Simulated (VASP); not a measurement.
```xyz
2
Lattice="1.8421 -3.1906 0.0000 1.8421 3.1906 0.0000 0.0000 0.0000 5.6752" Properties=species:S:1:pos:R:3 pbc="T T T"
Y      1.8421     1.0635     1.4188
Y      1.8421    -1.0635     4.2564
```

All values below come from r2SCAN meta-GGA with spin-orbit coupling, VASP's PBE PAW potentials (set 64) (plane waves; VASP). Settings: 400 eV cut-off, 10×10×6 Γ-centred mesh, Gaussian smearing of 0.050 eV, potentials Y_sv.

Question: The job: Y (hcp), 2 atoms, r2SCAN+SOC, static run, 400 eV, 10×10×6 Γ-centred mesh, plus the bands along nine high-symmetry lines (5 k-points each) in the same run. Roughly how much core time does it take on a busy server core?

Answer: About 20 core-minutes (one run on a shared machine, a rough figure). It had 56 irreducible k-points, 30 bands, up to 2464 plane waves and 20 electronic steps.

The compound is Y in the hcp structure. It was relaxed first.
